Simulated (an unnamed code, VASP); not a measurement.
**TiTeS in two plane-wave programs**

Wanted: the spread between two codes on one cell, functional and k mesh. Of the first pair: The cell is taken from a series of runs on this material, whose earlier steps may have relaxed, scaled, displaced or heated it; both programs get it as it stands.

Main program and level: unnamed code; plane waves, with VASP 6.6.1 beside it; PBEsol.

## Step 1: The structure

The cell holds 3 atoms: 1 Ti, 1 S and 1 Te. Cell: a = 3.500 Å, b = 3.500 Å, c = 20.000 Å, α = 90.0°, β = 90.0°, γ = 120.0°. Vacuum lies along c.

Coordinates:

```cif
data_structure
_symmetry_space_group_name_H-M 'P 1'
_symmetry_Int_Tables_number 1
_cell_length_a 3.5000
_cell_length_b 3.5000
_cell_length_c 20.0000
_cell_angle_alpha 90.000
_cell_angle_beta 90.000
_cell_angle_gamma 120.000
_cell_volume 212.18
loop_
_atom_site_label
_atom_site_type_symbol
_atom_site_fract_x
_atom_site_fract_y
_atom_site_fract_z
_atom_site_occupancy
Ti1 Ti 0.00000 0.00000 0.50000 1
S2 S 0.33333 0.66667 0.57500 1
Te3 Te 0.66667 0.33333 0.42000 1
```

## Step 2: unnamed code: single point, PBEsol, pair 1

The unnamed code runs on its PAW soft_1 files.

A single point takes one fixed geometry, so differences don't come from the geometry; what else differs is listed under the comparison.

File input.yaml:

```yaml
crystal:
  lattice:
    - [3.5, 0.0, 0.0]
    - [-1.75, 3.03109, 0.0]
    - [0.0, 0.0, 20.0]
  atoms:
    - { symbol: Ti, position: [0.0, 0.0, 0.5] }
    - { symbol: S, position: [0.333333, 0.666667, 0.575] }
    - { symbol: Te, position: [0.666667, 0.333333, 0.42] }
  periodic: [true, true, false]
kpoints:
  mp_grid: { grid: [6, 6, 1] }
hamiltonian:
  xc: pbesol
  pseudopotentials: { kind: paw, paw: { folder: soft_1 }, xc_functional: pbe }
scf:
  occupations: { method: gaussian, width: 0.1 }
output:
  forces: true
  stress: true
  eigenvalues: true
```

The run is started by

```sh
$ dft run input.yaml --threads 4 --pin off --max-ram 16384MiB --backend cpu --events-out ev --progress --plain --runs-dir out
```

Numbers of over 12 decimals in the logs are rounded to 6 here.

The log of the run:

```text
Warning: crystal.periodic: the lattice vector that does not repeat stood 0.000° off the slab's normal, 20.000 Å along it as the deck builds it. The run solves the slab on a vector along the normal, 30.000 Å long, with every atom where it was (on the deck's vector they left 16.90 Å outside them, and the widest stretch free of ions among them is 1.60 Å). A fractional position that the run reports is one of the run's ce [...]
Warning: the atoms were moved onto the symmetric positions of the space group found under crystal.symmetry.tolerance 1.0e-5 (fractional; no operation is sought that the atoms, as they stand in a round, miss by more than twice it, and no atom is moved by as much as it), and the run uses the moved positions. Before a round's move an operation carried an atom to 3.50e-6 Å from where it should land, the largest such dist [...]
crystal.periodic: the lattice vector that does not repeat stood 0.000° off the slab's normal, 20.000 Å along it as the deck builds it. The run solves the slab on a vector along the normal, 30.000 Å long, with every atom where it was (on the deck's vector they left 16.90 Å outside them, and the widest stretch free of ions among them is 1.60 Å). A fractional position that the run reports is one of the run's cell, which [...]
Engine: dft, aarch64-unknown-linux-gnu
Pseudopotentials: kind: paw
Pseudopotential: Ti, paw, valence charge 12, recommended cutoff 420 eV (normal), soft_1/Ti.paw
Pseudopotential: S, paw, valence charge 6, recommended cutoff 420 eV (normal), soft_1/S.paw
Pseudopotential: Te, paw, valence charge 16, recommended cutoff 420 eV (normal), soft_1/Te.paw
Functional definition: PBEsol
  exchange = pbesol_x
  correlation = pbesol_c
Crystal: 3 atoms, lattice volume = 318.264 Å³
Basis set: ecut = 420 eV, 6215 PW (Γ), exchange–correlation on 48×48×432 points (8 copies of the dense FFT grid, shifted against one another)
Bands: 21, of which v1, the nominal top of the filled ones, is band 17 counted from 1 (16 counted from 0)
Symmetry: 6 space group operations
Space group: P3m1 (ITA 156), of the structure as read, at distance tolerance 6.8e-5 Å
k-points: 7 of 36 (time reversal used)
Non-local potential: Ti, projectors of the file, l = 0: 3, l = 1: 2, l = 2: 3, l = 3: 1
Non-local potential: S, projectors of the file, l = 0: 2, l = 1: 2, l = 2: 1
Non-local potential: Te, projectors of the file, l = 0: 2, l = 1: 2, l = 2: 2, l = 3: 1
PAW form: soft (Blöchl's): semilocal exchange-correlation on the pseudo side does not see the compensation charge
PAW frozen core: Ti, regenerated for the run's functional, and the local potential with it (the file was generated under x = pbe(κ = 0.804, μ = 0.219515), c = pbe(β = 0.066725))
PAW frozen core: S, regenerated for the run's functional, and the local potential with it (the file was generated under x = pbe(κ = 0.804, μ = 0.219515), c = pbe(β = 0.066725))
PAW frozen core: Te, regenerated for the run's functional, and the local potential with it (the file was generated under x = pbe(κ = 0.804, μ = 0.219515), c = pbe(β = 0.066725))
PAW one-centre angular grid: Ti, 590 points (default); XC on 64 Gauss nodes
PAW one-centre angular grid: S, 110 points (default); XC on 64 Gauss nodes
PAW one-centre angular grid: Te, 590 points (default); XC on 64 Gauss nodes
Initial density: superposition of atomic densities (neutral atoms: chi_scale 0, normalization atom)
Initial wavefunctions: pseudopotential atomic-orbital guess
Functional: x = pbesol(κ = 0.804, μ = 0.123457), c = pbesol(β = 0.046)
SCF iter   1: F=—  HF=-10263.508364 eV  |F-HF|=—  |Δ(HF+E_count)|=         —  Δρ=1.96e-2  dr2=3.47e0  ethr=3.10e-3  ⟨swp⟩=16.0  Hψ=1304  notcnv=0
preconditioner: auto → LDOS  [insulator: Δε(μ)=0.129 eV  Ē_g=6.924 eV  σ=0.100 eV  W_gap=0.52  n_scr=16 (ndim 8)  ℏωp=8.3 eV  f_vac=0.756  D(μ)=1.41/eV (n_scr^D=8)  ε∞_Penn≈2.4  β→1.0]
SCF iter   2: F=—  HF=-10263.580279 eV  |F-HF|=—  |Δ(HF+E_count)|=   7.19e-2  Δρ=2.40e-2  dr2=4.02e0  ethr=3.10e-3  ⟨swp⟩=4.6  Hψ=457  notcnv=0
SCF iter   3: F=—  HF=-10262.877312 eV  |F-HF|=—  |Δ(HF+E_count)|=   7.03e-1  Δρ=4.14e-3  dr2=1.19e-1  ethr=3.10e-3  ⟨swp⟩=5.4  Hψ=467  notcnv=0
SCF iter   4: F=—  HF=-10262.865239 eV  |F-HF|=—  |Δ(HF+E_count)|=   1.21e-2  Δρ=1.30e-3  dr2=9.44e-3  ethr=3.50e-4  ⟨swp⟩=2.6  Hψ=252  notcnv=0  defer=1
SCF iter   5: F=—  HF=-10262.864644 eV  |F-HF|=—  |Δ(HF+E_count)|=   5.95e-4  Δρ=2.53e-4  dr2=4.46e-4  ethr=2.78e-5  ⟨swp⟩=3.1  Hψ=248  notcnv=0  defer=1
SCF iter   6: F=—  HF=-10262.864699 eV  |F-HF|=—  |Δ(HF+E_count)|=   5.50e-5  Δρ=8.86e-5  dr2=8.40e-5  ethr=1.31e-6  ⟨swp⟩=4.0  Hψ=330  notcnv=0  defer=1
SCF iter   7: F=—  HF=-10262.864759 eV  |F-HF|=—  |Δ(HF+E_count)|=   6.02e-5  Δρ=2.47e-5  dr2=2.00e-6  ethr=2.47e-7  ⟨swp⟩=2.9  Hψ=246  notcnv=0  defer=1
SCF iter   8: F=—  HF=-10262.864763 eV  |F-HF|=—  |Δ(HF+E_count)|=   3.81e-6  Δρ=7.53e-6  dr2=2.70e-7  ethr=5.87e-9  ⟨swp⟩=3.3  Hψ=316  notcnv=0  defer=1
SCF iter   9: F=-10262.864764 eV  HF=-10262.864764 eV  |F-HF|=5.29e-8  |Δ(HF+E_count)|=   7.53e-7  Δρ=1.61e-6  dr2=6.12e-9  ethr=2.94e-10  ⟨swp⟩=13.3  Hψ=935  notcnv=0
SCF 1 converged in 9 iterations: F = -10262.864764 eV  dr2 = 6.12e-9
  greatest PAW one-centre occupation: 0.998 electrons in one spin orbital (limit 2), on the Ti atom at site 0 (counted from 0), in its partial waves of l = 0
SCF converged after 9 iterations
Free energy (F): -10262.864764 eV
Harris-Foulkes:  -10262.864764 eV  (|F-HF|=5.29e-8)
Internal energy: -10262.858217 eV  (E = F + TS)
E sigma→0 (E₀):  -10262.861490 eV
Entropy (-TS):   -0.006547 eV (-2.182 meV/atom)
Fermi energy:    -5.430628 eV
--- Per-component energies (eV) ---
  E_band       = -940.103449
  E_kinetic    = 560.121274
  E_local      = -62156.532350  (includes V_loc(G=0)·N_el)
  E_nonlocal   = 166.241059
  E_hartree    = 30701.008483
  E_xc         = -325.476574
  E_vxc        = -330.384267  (∫ρ·V_xc dr)
  E_paw        = -6204.357479  (= ΣΔE_a)
  E_vpaw       = -581.563820  (= ΣTr[D̂ρ^β])
  E_aug_tail   = 0.000010  (compensation charges beyond the density's cutoff)
  E_ewald      = 26995.561215
  E_core_change = 0.576145  (= ΣΔE_core)
  E_smearing   = -0.006547  (= −TS)
  E_closure    = -0.000000  (closes the sum)
  Σ components = -10262.864764   (vs F -10262.864764, Δ=0.00e0)
--- Forces (eV/Å), atoms counted from 1 ---
  atom   1  Ti     0.00000000    -0.00000000     4.32891466
  atom   2  S     -0.00000000    -0.00000000    -1.61270454
  atom   3  Te    -0.00000000     0.00000000    -2.71622733
  max |Σ_I F_I| component: 1.72e-5 eV/Å
--- 2D stress c σ (N/m, compression-positive) ---
        2.523528       0.000000       0.000000
        0.000000       2.523528       0.000000
        0.000000       0.000000       0.000000
  P = ½ c Tr σ = 2.5235 N/m
--- Band table (eV; the first three rows and the last of 7) ---
  k-point 0: bands = [... 13 lower, -7.4760, -6.8377, -4.8894, -4.8894, -4.6021, -4.5295, -4.5295, -1.2112]
  k-point 1: bands = [... 13 lower, -7.4103, -6.8000, -6.2779, -5.7378, -4.8878, -3.8944, -3.8809, -2.4215]
  k-point 2: bands = [... 13 lower, -8.4974, -7.4732, -6.7528, -6.2239, -5.3055, -3.7919, -3.6061, -2.1927]
  k-point 6: bands = [... 13 lower, -9.0987, -8.0685, -7.6350, -7.4354, -4.1251, -3.8769, -3.7981, -2.6663]
```

Wall time 2 s (4 threads of Arm Neoverse V1, shared host); peak memory 0.53 GiB.

The column dr2 measures how far the density is from self-consistency, as an energy; F and HF (Harris–Foulkes) agree once it is small.

## Step 3: VASP: single point, PBEsol, pair 1

The same cell, functional, mesh and smearing now go to VASP, with its own data sets.

Lines of VASP's logs that name or quote its potential files are left out.

File INCAR:

```
SYSTEM = TiTeS
PREC = Accurate
ENCUT = 400
EDIFF = 1E-06
NELM = 120
ISMEAR = 0
SIGMA = 0.1
LREAL = .FALSE.
ALGO = Normal
GGA = PS
NBANDS = 18
LASPH = .TRUE.
LORBIT = 11
LWAVE = .FALSE.
LCHARG = .FALSE.
ISIF = 2
LDIPOL = .TRUE.
IDIPOL = 3
DIPOL = 0.5 0.5 0.498
LVHAR = .TRUE.
GGA_COMPAT = .FALSE.
NELMDL = -8
KPAR = 2
```

File POSCAR:

```
TiTeS
1.0
    3.5000000000      0.0000000000      0.0000000000
   -1.7500000000      3.0310900000      0.0000000000
    0.0000000000      0.0000000000     20.0000000000
Ti S Te
1 1 1
Direct
    0.0000000000      0.0000000000      0.5000000000
    0.3333333333      0.6666666667      0.5750000000
    0.6666666667      0.3333333333      0.4200000000
```

File KPOINTS:

```
Automatic mesh
0
Gamma
6 6 1
0 0 0
```

Potentials, in the order of the species: Ti_sv, S and Te (PBE family, release 64).

The run is started by

```sh
$ mpirun -np 2 vasp_std
```

The log of the run:

```text
[banner, memory and clock lines left out]
running    2 mpi-ranks, on    1 nodes
 distrk:  each k-point on    1 cores,    2 groups
 distr:  one band on    1 cores,    1 groups

 POSCAR found type information on POSCAR TiS Te
 POSCAR found :  3 types and       3 ions
|                                                                             |
|               ----> ADVICE to this user running VASP <----                  |
|                                                                             |
|     You enforced a specific xc type in the INCAR file but a different       |
|     [... a line on the potential file left out ...]
|     I HOPE YOU KNOW WHAT YOU ARE DOING!                                     |
|                                                                             |

 LDA part: xc-table for (Slater+PW92), standard interpolation
 POSCAR, INCAR and KPOINTS ok, starting setup
 FFT: planning ... GRIDC
 FFT: planning ... GRID_SOFT
 FFT: planning ... GRID
 WAVECAR not read
 entering main loop
       N       E                     dE             d eps       ncg     rms          rms(c)
DAV:   1     0.142040994632E+03    0.14204E+03   -0.10374E+04   316   0.897E+02
DAV:   2    -0.188642294069E+01   -0.14393E+03   -0.14146E+03   334   0.238E+02
DAV:   3    -0.206140699454E+02   -0.18728E+02   -0.18240E+02   436   0.741E+01
DAV:   4    -0.214072889867E+02   -0.79322E+00   -0.79074E+00   360   0.152E+01
DAV:   5    -0.214589296321E+02   -0.51641E-01   -0.51625E-01   390   0.312E+00
DAV:   6    -0.214593960754E+02   -0.46644E-03   -0.46642E-03   374   0.377E-01
DAV:   7    -0.214594097518E+02   -0.13676E-04   -0.13676E-04   398   0.557E-02
DAV:   8    -0.214594098906E+02   -0.13884E-06   -0.13889E-06   342   0.604E-03    0.140E+01
DAV:   9    -0.199847466989E+02    0.14747E+01   -0.26915E+01   318   0.424E+01    0.116E+01
DAV:  10    -0.191913353088E+02    0.79341E+00   -0.24467E+01   356   0.338E+01    0.613E+00
DAV:  11    -0.186909996128E+02    0.50034E+00   -0.20876E+00   300   0.124E+01    0.154E+00
DAV:  12    -0.187061998553E+02   -0.15200E-01   -0.29888E-01   370   0.355E+00    0.145E+00
DAV:  13    -0.186899055107E+02    0.16294E-01   -0.69792E-02   312   0.208E+00    0.748E-01
DAV:  14    -0.186898585360E+02    0.46975E-04   -0.11591E-02   380   0.660E-01    0.353E-01
[...]
DAV:  22    -0.186885235466E+02   -0.53631E-04   -0.18519E-05   300   0.338E-02    0.561E-03
DAV:  23    -0.186885403662E+02   -0.16820E-04   -0.17119E-06   240   0.710E-03    0.328E-03
DAV:  24    -0.186885458771E+02   -0.55109E-05   -0.18694E-06   264   0.440E-03    0.402E-03
DAV:  25    -0.186885551143E+02   -0.92372E-05   -0.10788E-06   224   0.781E-03    0.169E-03
DAV:  26    -0.186885637923E+02   -0.86781E-05   -0.85710E-07   216   0.407E-03    0.296E-03
DAV:  27    -0.186885679794E+02   -0.41871E-05   -0.23012E-07   206   0.250E-03    0.152E-03
DAV:  28    -0.186885703462E+02   -0.23667E-05   -0.15495E-07   196   0.173E-03    0.785E-04
DAV:  29    -0.186885708197E+02   -0.47356E-06   -0.18880E-08   150   0.866E-04
   1 F= -.18688571E+02 E0= -.18685285E+02  d E =-.657196E-02
```

OUTCAR, selected parts (step 3):

```text
ion  position               nearest neighbor table
   1  0.000  0.000  0.500-   2 2.52   2 2.52   2 2.52   3 2.58   3 2.58   3 2.58
   2  0.333  0.667  0.575-   1 2.52   1 2.52   1 2.52
   3  0.667  0.333  0.420-   1 2.58   1 2.58   1 2.58

  LATTYP: Found a hexagonal cell.
 ALAT       =     3.5000000000
 C/A-ratio  =     5.7142857143

 Subroutine GETGRP returns: Found  6 space group operations
 (whereof  6 operations were pure point group operations)

The static configuration has the point symmetry C_3v.

 Found      7 irreducible k-points:

   k-points           NKPTS =      7   k-points in BZ     NKDIM =      7   number of bands    NBANDS=     18

   dimension x,y,z NGX =    24 NGY =   24 NGZ =  140
   dimension x,y,z NGXF=    48 NGYF=   48 NGZF=  280

   ENCUT  =  400.0 eV  29.40 Ry    5.42 a.u.   5.71  5.71 32.61*2*pi/ulx,y,z

   NELECT =      24.0000    total number of electrons

 k-points in reciprocal lattice and weights: Automatic mesh
   0.00000000  0.00000000  0.00000000       0.028
   0.16666667 -0.00000000  0.00000000       0.167
   0.33333333 -0.00000000  0.00000000       0.167
   0.50000000 -0.00000000  0.00000000       0.083
   0.16666667  0.16666667  0.00000000       0.167
   0.33333333  0.16666667  0.00000000       0.333
   0.33333333  0.33333333  0.00000000       0.056

 dipolmoment           0.000000      0.000000      0.062076 electrons x Angstroem

 average (electrostatic) potential at core
       1 -82.8303       2 -92.7267       3 -95.4985

 E-fermi :  -1.7416

 k-point     1 :       0.0000    0.0000    0.0000
  band No.  band energies     occupation
    ...
      6     -13.6456      2.00000
      7      -6.3319      2.00000
      8      -3.7853      2.00000
      9      -3.7853      2.00000
     10      -3.1444      2.00000
     11      -1.2043      0.00000
     12      -1.2043      0.00000
     13      -0.9144      0.00000
     14      -0.8362      0.00000
     15      -0.8362      0.00000
    ...

 k-point     2 :       0.1667   -0.0000    0.0000
  band No.  band energies     occupation
    ...
      8      -4.6809      2.00000
      9      -3.7192      2.00000
     10      -3.1090      2.00000
     11      -2.5802      2.00000
     12      -2.0482      1.99999
     13      -1.2004      0.00000
     14      -0.2062      0.00000
     15      -0.1929      0.00000
     16       1.2711      0.00000
     17       2.1282      0.00000
    ...

 k-point     3 :       0.3333   -0.0000    0.0000
  band No.  band energies     occupation
    ...
      8      -5.3894      2.00000
      9      -4.8086      2.00000
     10      -3.7814      2.00000
     11      -3.0556      2.00000
     12      -2.5328      2.00000
     13      -1.6169      0.07785
     14      -0.1070      0.00000
     15       0.0800      0.00000
     16       1.4948      0.00000
     17       1.9866      0.00000
    ...

  Total        1.6478092      1.6478104      1.9211327      0.0000000     -0.0000000      0.0000000
  in kB       12.4428723     12.4428812     14.5067816      0.0000000     -0.0000000      0.0000000
  external PRESSURE =      13.1308450 kB  Pullay stress =       0.0000000 kB

  energy-cutoff  :      400.00
  volume of cell :      212.18
      direct lattice vectors                 reciprocal lattice vectors
     3.500000000  0.000000000  0.000000000     0.285714286  0.164957161  0.000000000
    -1.750000000  3.031090000  0.000000000     0.000000000  0.329914321  0.000000000
     0.000000000  0.000000000 20.000000000     0.000000000  0.000000000  0.050000000

 POSITION                                       TOTAL-FORCE (eV/Angst)
 -----------------------------------------------------------------------------------
      0.00000      0.00000     10.00000        -0.000000      0.000000      4.342862
     -0.00000      2.02073     11.50000         0.000000      0.000000     -1.594999
      1.75000      1.01036      8.40000        -0.000000      0.000000     -2.747863
 -----------------------------------------------------------------------------------
    total drift:                               -0.000000     -0.000009     -0.000064

  FREE ENERGIE OF THE ION-ELECTRON SYSTEM (eV)
  ---------------------------------------------------
  free  energy   TOTEN  =       -18.6885708197 eV

  energy  without entropy=      -18.6819988555  energy(sigma->0) =      -18.68528484

 vacuum level on the upper side and lower side of the slab         4.218         3.159

 total charge
# of ion       s       p       d       tot
------------------------------------------
    1        2.186   6.180   1.905  10.272
    2        1.352   2.296   0.000   3.648
    3        1.386   2.111   0.056   3.553
--------------------------------------------------
tot          4.924  10.587   1.961  17.472

[... 3 further parts left out ...]
```

The run ends at a pressure of 1.31 GPa, with forces up to 4.3 eV/Å.

## Step 4: Side by side

Known differences besides the potentials themselves: the unnamed code cuts the interaction across the vacuum, VASP repeats the sheet with a dipole correction (LDIPOL); the data sets hold 34 valence electrons in the unnamed code (on its PAW soft_1 files) and 24 in VASP; the cutoff is 420 eV in the unnamed code and 400 eV in VASP; the unnamed code makes its cores anew for this functional, VASP keeps those of its PBE data sets. Total energies have different zeros and are not compared.

Forces (eV/Å; atoms numbered as in POSCAR):

```tsv
atom	unnamed code x, y, z	VASP x, y, z
Ti1	0.000, 0.000, 4.329	0.000, 0.000, 4.343
S2	0.000, 0.000, -1.613	0.000, 0.000, -1.595
Te3	0.000, 0.000, -2.716	0.000, 0.000, -2.748
```

The forces differ by 13 meV/Å r.m.s., which is 0.7 % of the r.m.s. force of 1.794 eV/Å (both taken over all components). Where the cell holds vacuum, a pressure given here is an average over it and none of the material.

## Step 5: unnamed code: relaxation, PBEsol

The two programs are compared at the cell with which this relaxation starts, whose forces are those of its first step.

The structure compared here is the start of the unnamed-code relaxation; VASP solves that cell, so the two are compared at the walk's first step.

input.yaml, the sections that differ from step 2:

```yaml
crystal:
  lattice:
    - [3.4149973708, 0.0, 0.0]
    - [-1.7074986854, 2.957474477, 0.0]
    - [0.0, 0.0, 30.0]
  atoms:
    - { symbol: Ti, position: [0.0, 0.0, 0.3393476156] }
    - { symbol: S, position: [0.3333333333, 0.6666666667, 0.3819161551] }
    - { symbol: Te, position: [0.6666666667, 0.3333333333, 0.2754028962] }
  periodic: [true, true, false]
kpoints:
  mp_grid: { grid: [15, 15, 1] }
scf:
  occupations: { method: methfessel_paxton, width: 0.2 }
relax:
  adjacent_minimum: "off"
  f_tol: 0.001
  max_steps: 60
# hamiltonian, output: as in step 2
```

The run is started by

```sh
$ dft run input.yaml --threads 4 --pin off --max-ram 16384MiB --backend cpu --events-out ev --progress --plain --runs-dir out
```

The log of the run:

```text
[...]
--- Relaxed structure (5 steps of the walk, 5 accepted, 0 SCFs on fresh bases) ---
  F+E_penalty+E_count = -10263.45000488 eV   max|allowed force component| = 4.042e-5 eV/Å
  cell:  # Å, volume = 302.9930 Å³
    - [3.414997, 0.0, 0.0]
    - [-1.707499, 2.957474, 0.0]
    - [0.0, 0.0, 30.0]
  atoms:
    - { symbol: Ti, position: [0, 0, 0.339253] }
    - { symbol: S, position: [0.333333, 0.666667, 0.382555] }
    - { symbol: Te, position: [0.666667, 0.333333, 0.274858] }
[key lines of the parts left out:]
SCF converged after 5 iterations
Free energy (F): -10263.450005 eV
Fermi energy:    -4.815778 eV
P = ½ c Tr σ = 2.4797 N/m
```

The job ended after 24 s (4 threads of Arm Neoverse V1, shared host; peak memory 0.66 GiB).

[end of part 1 of 2]

[Lines on the potential files, build, host, timing and source positions are cut from VASP's logs without a mark.]

[Logs are printed without paths, hosts, clocks, repeated set-up lines and the standing remarks that a program may print on its own settings, such as how far it seeks lower states.]

[Hosts, paths, dates, database ids (printed as entryN), source tags and the programs' standing remarks are cut or masked in the printed files.]

[VASP runs that did not converge can be left out without a line of their own.]
